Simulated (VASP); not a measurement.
Here is the system:

```yaml
crystal:
  lattice:
    - [2.94265, 0.00000, 0.00000]
    - [0.00000, 3.02170, 0.00000]
    - [0.00000, 0.00000, 2.86309]
  atoms:
    - { symbol: Zn, position: [0.50000, 0.50000, 0.50000] }
    - { symbol: Cu, position: [0.02821, 0.00000, 0.00000] }
```

The numbers are results of PBE GGA, VASP's PBE PAW potentials (set 64) (plane waves; VASP), not measurements. Settings: 400 eV cut-off, 11×11×11 Γ-centred mesh, first-order Methfessel-Paxton smearing of 0.10 eV, potentials Zn Cu.

Problem. What does the run give for the energy per atom (σ→0), pressure, largest force, band gap (on the k-mesh) with the smallest direct gap where there is one?

Solution. 
```yaml
band gap (on the k-mesh): none (metal, semimetal or under 0.01 eV)
energy per atom (σ→0): -2.494 eV/atom
pressure: 2.75 GPa
largest_force: 0.404 eV/Å
```

Only differences to runs with the same potentials and settings are physical.

The compound is CuZn in the CsCl type structure. The cell was not relaxed at this level, atoms are displaced from their ideal sites. The electron count is odd and the run is not spin-polarised, which forces a metal.
